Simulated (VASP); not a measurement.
# CoGe (P4/mmm) in VASP: further runs

Runs on CoGe. Level: PBEsol. Tasks: single point.

All numbers are computed with VASP 6.6.1; they aren't measurements. Logs are shortened: lines on timing, memory, paths and dates and some standing lists are left out, and cuts for length are marked.

**1. The cell of the first run**

Symmetry: P4/mmm, No. 123, tetragonal system. Conventional cell: a = 2.862 Å, b = 2.862 Å, c = 2.892 Å, α = 90.00°, β = 90.00°, γ = 90.00°. Within 3.3 Å of Co (site symmetry 4/mmm) lie 8 Ge at 2.49 Å and 6 Co at 2.86 to 2.89 Å. Within 3.3 Å of Ge (site symmetry 4/mmm) lie 8 Co at 2.49 Å and 6 Ge at 2.86 to 2.89 Å.

**2. Single point, PBEsol, collinear spin, ferromagnetic start**

The input, INCAR:

```
SYSTEM = CoGe
  ALGO = Normal
  EDIFF = 1E-6
  ENCUT = 520
  GGA = PS
  ISIF = 2
  ISMEAR = 0
  ISPIN = 2
  LASPH = .True.
  LCHARG = .False.
  LMAXMIX = 4
  LORBIT = 11
  LREAL = .False.
  LWAVE = .False.
  MAGMOM = 1.76 0.18
  NBANDS = 22
  NELM = 150
  NUPDOWN = 1.88
  PREC = Accurate
  SIGMA = 0.1
```

The input, KPOINTS:

```
k-points
0
Gamma
  14 14 14
  0 0 0
```

The input, POSCAR:

```
CoGe
1.0
    2.8616934354      0.0000000000      0.0000000000
    0.0000000000      2.8616934354      0.0000000000
    0.0000000000      0.0000000000      2.8919110618
Co Ge
1 1
Direct
    0.0000000000      0.0000000000      0.0000000000
    0.5000000000      0.5000000000      0.5000000000
```

Potentials or basis: VASP PAW PBE potentials, release 64 (Co, Ge_d).

The run is started by

```sh
$ cat potpaw_PBE.64/Co/POTCAR potpaw_PBE.64/Ge_d/POTCAR > POTCAR
$ mpirun -np 1 vasp_std > vasp.out
```

OUTCAR:

```text
SYSTEM = CoGe
   EDIFF = 1E-6
   ENCUT = 520
   GGA = PS
   ISIF = 2
   ISMEAR = 0
   ISPIN = 2
   LASPH = .True.
   LORBIT = 11
   LREAL = .False.
   NELM = 150
   NUPDOWN = 1.88
   PREC = Accurate

 ion  position               nearest neighbor table
   1  0.000  0.000  0.000-   2 2.49   2 2.49   2 2.49   2 2.49   2 2.49   2 2.49   2 2.49   2 2.49

   2  0.500  0.500  0.500-   1 2.49   1 2.49   1 2.49   1 2.49   1 2.49   1 2.49   1 2.49   1 2.49

  LATTYP: Found a simple tetragonal cell.
 ALAT       =     2.8616934354
 C/A-ratio  =     1.0105593513

  Lattice vectors:

 A1 = (   2.8616934354,   0.0000000000,   0.0000000000)
 A2 = (   0.0000000000,   2.8616934354,   0.0000000000)
 A3 = (   0.0000000000,   0.0000000000,   2.8919110618)

Analysis of symmetry for initial positions (statically):
=====================================================================
 Subroutine PRICEL returns:
 Original cell was already a primitive cell.

 Routine SETGRP: Setting up the symmetry group for a
 simple tetragonal supercell.

 Subroutine GETGRP returns: Found 16 space group operations
 (whereof 16 operations were pure point group operations)
 out of a pool of 16 trial point group operations.

The static configuration has the point symmetry D_4h.

Analysis of symmetry for dynamics (positions and initial velocities):
=====================================================================
 Subroutine PRICEL returns:
 Original cell was already a primitive cell.

 Routine SETGRP: Setting up the symmetry group for a
 simple tetragonal supercell.

 Subroutine GETGRP returns: Found 16 space group operations
 (whereof 16 operations were pure point group operations)
 out of a pool of 16 trial point group operations.

The dynamic configuration has the point symmetry D_4h.

Analysis of structural, dynamic, and magnetic symmetry:
=====================================================================
 Subroutine PRICEL returns:
 Original cell was already a primitive cell.

 Routine SETGRP: Setting up the symmetry group for a
 simple tetragonal supercell.

 Subroutine GETGRP returns: Found 16 space group operations
 (whereof 16 operations were pure point group operations)
 out of a pool of 16 trial point group operations.

The overall configuration has the point symmetry D_4h.

 Subroutine INISYM returns: Found 16 space group operations
 (whereof 16 operations are pure point group operations),
 and found     1 'primitive' translations

[... 116 lines left out ...]
  Fermi-wavevector in a.u.,A,eV,Ry     =   1.621214  3.063651 35.760674  2.628335
  Thomas-Fermi vector in A             =   2.715027
   LORBIT       =     11    0 simple, 1 ext, 2 COOP (PROOUT), +10 PAW based schemes
   GGA     = PS    functional components
   LHFCALC =     F    Hartree Fock is set to
   AEXX    =    0.0000 exact exchange contribution
   IVDW    =     0    specifies the selected vdW correction
   LEPSILON=     F    determine dielectric tensor
   LRPA    =     F    only Hartree local field effects (RPA)
 spin polarized calculation
 Gauss-broadening in eV      SIGMA  =   0.10
  energy-cutoff  :      520.00
  volume of cell :       23.68
 maximum number of plane-waves:       655
 NGX is ok and might be reduce to    24
   NGX = 11   NGY = 11   NGZ = 11

 number of electron      22.9999995 magnetization       1.8800011

 Free energy of the ion-electron system (eV)
  ---------------------------------------------------
  ext. energy  EPLUGINS =         0.00000000
  ---------------------------------------------------
  free energy    TOTEN  =       -12.22492215 eV

  energy without entropy =      -12.21500095  energy(sigma->0) =      -12.21996155

 E-fermi :  10.1597     XC(G=0): -13.5394

 val. band max:       12.2445741898   @ k =   0.2143   0.2143   0.2143
 cond. band min:      10.1617620395   @ k =   0.4286   0.1429   0.0714
 fundamental gap:     -2.0828121503
 Fermi energy:        12.2678177212

 spin component 1

 k-point     1 :       0.0000    0.0000    0.0000
  band No.  band energies     occupation
      1     -13.6386      1.00000
      2     -13.6296      1.00000
      3     -13.4914      1.00000
      4     -13.4914      1.00000
      5     -13.4906      1.00000
      6      -3.2927      1.00000
[... 589 lines left out ...]
     21      31.3283      0.00000
     22      32.9521      0.00000

 [... further k-points ...]

 spin component 2

 k-point     1 :       0.0000    0.0000    0.0000
  band No.  band energies     occupation
      1     -13.5807      1.00000
      2     -13.5717      1.00000
      3     -13.4329      1.00000
      4     -13.4329      1.00000
      5     -13.4324      1.00000
      6      -3.0158      1.00000
[... 589 lines left out ...]
     21      31.6614      0.00000
     22      33.3559      0.00000

 [... further k-points ...]

------------------------ aborting loop because EDIFF is reached ----------------------------------------

  FORCE on cell =-STRESS in cart. coord.  units (eV):
  Direction    XX          YY          ZZ          XY          YZ          ZX
  --------------------------------------------------------------------------------------
  -------------------------------------------------------------------------------------
  Total        2.4525688      2.4525688      2.4434445      0.0000000      0.0000000     -0.0000000
  in kB      165.9207275    165.9207275    165.3034481      0.0000000      0.0000000     -0.0000000
  external PRESSURE =     165.7149677 kB  Pullay stress =       0.0000000 kB

 VOLUME and BASIS-vectors are now :
 -----------------------------------------------------------------------------
  energy-cutoff  :      520.00
  volume of cell :       23.68
      direct lattice vectors                 reciprocal lattice vectors
     2.861693435  0.000000000  0.000000000     0.349443441  0.000000000  0.000000000
     0.000000000  2.861693435  0.000000000     0.000000000  0.349443441  0.000000000
     0.000000000  0.000000000  2.891911062     0.000000000  0.000000000  0.345792100

 POSITION                                       TOTAL-FORCE (eV/Angst)
 -----------------------------------------------------------------------------------
      0.00000      0.00000      0.00000         0.000000      0.000000      0.000000
      1.43085      1.43085      1.44596         0.000000      0.000000      0.000000
 -----------------------------------------------------------------------------------
    total drift:                                0.000000      0.000000     -0.000000

  FREE ENERGIE OF THE ION-ELECTRON SYSTEM (eV)
  ---------------------------------------------------
  free  energy   TOTEN  =       -12.2249221506 eV

  energy  without entropy=      -12.2150009511  energy(sigma->0) =      -12.21996155

 total charge

# of ion       s       p       d       tot
------------------------------------------
    1        0.420   0.503   7.440   8.363
    2        1.158   1.245  10.132  12.535
--------------------------------------------------
tot          1.578   1.748  17.572  20.898

 magnetization (x)

# of ion       s       p       d       tot
------------------------------------------
    1        0.035   0.054   1.517   1.605
    2        0.105   0.084   0.009   0.199
--------------------------------------------------
tot          0.140   0.138   1.526   1.804
```

Run time: 8.3 min. Hardware: 1 thread of Oxide Virtual Turin-like, shared host; peak memory 0.3 GiB.

Results:

```yaml
Free_energy: -12.2249 eV
Pressure: 16.6 GPa
Net_moment: 1.88 μB per cell
Site_moments: Co +1.60; Ge +0.20 μB
Valence_electrons_inside_the_program's_atomic_spheres: Co 8.36; Ge 12.54
```

Caveat: the cell stands under pressure; the PAW data sets were made with another functional, which shifts forces and pressure a little; the total moment is fixed, so each spin has its own Fermi level and the state may be an excited one.

**3. Single point, PBEsol, collinear spin, ferromagnetic start**

The input, INCAR:

```
ALGO = Normal ; EDIFF = 1E-7
ENCUT = 520 ; GGA = PS
ISIF = 2 ; ISMEAR = 0
ISPIN = 2 ; LASPH = T
LCHARG = F ; LMAXMIX = 4
LORBIT = 11 ; LREAL = F
LWAVE = F ; MAGMOM = 2.03 0.25
NBANDS = 22 ; NELM = 150
NUPDOWN = 2.25 ; PREC = Accurate
SIGMA = 0.1
```

The input, KPOINTS:

```
k-points
0
Gamma
  14 14 14
```

POSCAR is that of step 2.

Potentials or basis: VASP PAW PBE potentials, release 64 (Co, Ge_d).

The run is started by

```sh
$ cat potpaw_PBE.64/Co/POTCAR potpaw_PBE.64/Ge_d/POTCAR > POTCAR
$ mpirun -np 1 vasp_std > vasp.out
```

OUTCAR:

```text
EDIFF = 1E-7
   ENCUT = 520
   GGA = PS
   ISIF = 2
   ISMEAR = 0
   ISPIN = 2
   LASPH = T
   LORBIT = 11
   LREAL = F
   NELM = 150
   NUPDOWN = 2.25
   PREC = Accurate

 ion  position               nearest neighbor table
   1  0.000  0.000  0.000-   2 2.49   2 2.49   2 2.49   2 2.49   2 2.49   2 2.49   2 2.49   2 2.49

   2  0.500  0.500  0.500-   1 2.49   1 2.49   1 2.49   1 2.49   1 2.49   1 2.49   1 2.49   1 2.49

  LATTYP: Found a simple tetragonal cell.
 ALAT       =     2.8616934354
 C/A-ratio  =     1.0105593513
[... 1419 lines left out ...]
  external PRESSURE =     232.3983144 kB  Pullay stress =       0.0000000 kB

 VOLUME and BASIS-vectors are now :
 -----------------------------------------------------------------------------
  energy-cutoff  :      520.00
  volume of cell :       23.68
      direct lattice vectors                 reciprocal lattice vectors
     2.861693435  0.000000000  0.000000000     0.349443441  0.000000000  0.000000000
     0.000000000  2.861693435  0.000000000     0.000000000  0.349443441  0.000000000
     0.000000000  0.000000000  2.891911062     0.000000000  0.000000000  0.345792100

 POSITION                                       TOTAL-FORCE (eV/Angst)
 -----------------------------------------------------------------------------------
      0.00000      0.00000      0.00000         0.000000      0.000000      0.000000
      1.43085      1.43085      1.44596         0.000000      0.000000      0.000000
 -----------------------------------------------------------------------------------
    total drift:                                0.000000      0.000000     -0.000000

  FREE ENERGIE OF THE ION-ELECTRON SYSTEM (eV)
  ---------------------------------------------------
  free  energy   TOTEN  =       -11.7858424358 eV

  energy  without entropy=      -11.7745591869  energy(sigma->0) =      -11.78020081

 total charge

# of ion       s       p       d       tot
------------------------------------------
    1        0.432   0.511   7.390   8.333
    2        1.174   1.256  10.129  12.559
--------------------------------------------------
tot          1.606   1.767  17.519  20.892

 magnetization (x)

# of ion       s       p       d       tot
------------------------------------------
    1        0.050   0.073   1.735   1.857
    2        0.133   0.124   0.019   0.276
--------------------------------------------------
tot          0.183   0.197   1.754   2.133
```

stdout:

```text
POSCAR found type information on POSCAR CoGe
 POSCAR found :  2 types and       2 ions
 scaLAPACK will be used
 -----------------------------------------------------------------------------
|                                                                             |
|                                                                             |
|     You enforced a specific xc type in the INCAR file but a different       |
|     I HOPE YOU KNOW WHAT YOU ARE DOING!                                     |
|                                                                             |
 -----------------------------------------------------------------------------

 LDA part: xc-table for (Slater+PW92), standard interpolation
 POSCAR, INCAR and KPOINTS ok, starting setup
 FFT: planning ... GRIDC
 FFT: planning ... GRID_SOFT
 FFT: planning ... GRID
 WAVECAR not read
 entering main loop
```

It took 8.5 min on 1 thread of Oxide Virtual Turin-like, shared host; peak memory 0.3 GiB.

What came out:

```
Free energy                                           : -11.7858 eV
Pressure                                              : 23.2 GPa
Net moment                                            : 2.25 μB per cell
Site moments                                          : Co +1.86; Ge +0.28 μB
Valence electrons inside the program's atomic spheres : Co 8.33; Ge 12.56
```

Caveat: the cell stands under pressure; the PAW data sets were made with another functional, which shifts forces and pressure a little; the total moment is fixed, so each spin has its own Fermi level and the state may be an excited one.
